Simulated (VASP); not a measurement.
Write the native input for VASP 6.6.1 that does the following.

* Task: single point
* Functional: PBE
* Potentials or basis: VASP PAW PBE potentials, release 64 (Cu, C)
* Cutoff: 520 eV
* k mesh: 12 × 12 × 1
* Occupations: fermi-dirac, width 0.05 eV
* Spin: no spin polarisation
* Further INCAR settings: ALGO = Normal; EDIFF = 1e-07

The structure of Cu5C2 lies in POSCAR:

```
Cu5C2
1.0
    2.5560000000      0.0000000000      0.0000000000
   -1.2780000000      2.2135609321      0.0000000000
    0.0000000000      0.0000000000     24.5980000000
Cu C
5 2
Direct
    0.0000000000      0.0000000000      0.2642491259
    0.3333333333      0.6666666667      0.3490934222
    0.6666666667      0.3333333333      0.4339377185
    0.0000000000      0.0000000000      0.5187820148
    0.3333333333      0.6666666667      0.6036263111
    0.3333333333      0.6666666667      0.7357508741
    0.6666666667      0.3333333333      0.7357508741
```

The cell was built by a generator and needn't be a form met in nature.

These files were run (other wordings do the same):

INCAR

```
SYSTEM = Cu5C2
PREC     = Accurate       ! precision mode
ENCUT    = 520            ! plane-wave cutoff, eV
EDIFF    = 1E-7           ! SCF threshold, eV
ISMEAR   = -1             ! smearing method
SIGMA    = 0.05           ! smearing width, eV
LREAL    = .FALSE.        ! projectors in reciprocal space
LASPH    = .TRUE.         ! aspherical terms in the spheres
NELM     = 60             ! most SCF steps
ALGO     = Normal         ! electronic algorithm
ISIF     = 2              ! what is computed and relaxed
LWAVE    = .FALSE.        ! write WAVECAR
LCHARG   = .TRUE.         ! write CHGCAR
GGA      = PE             ! functional
LELF     = .TRUE.         ! ELF
LVHAR    = .TRUE.       
LVACPOTAV= .TRUE.
```

KPOINTS

```
regular mesh
0
G
  12 12 1
  0 0 0
```

Potentials or basis: VASP PAW PBE potentials, release 64 (Cu, C).

The run is started by

```sh
$ cat potpaw_PBE.64/Cu/POTCAR potpaw_PBE.64/C/POTCAR > POTCAR
$ mpirun -np 1 vasp_std > vasp.out
```

It gave:

The largest force is 0.082 eV/Å and the band gap on the k mesh is none (metal or under the smearing width).

Wall time 4.2 min on 1 thread of Intel(R) Xeon(R) Platinum 8259CL CPU @ 2.50GHz (Skylake/Cascade Lake) (shared host), peak memory 0.29 GiB.
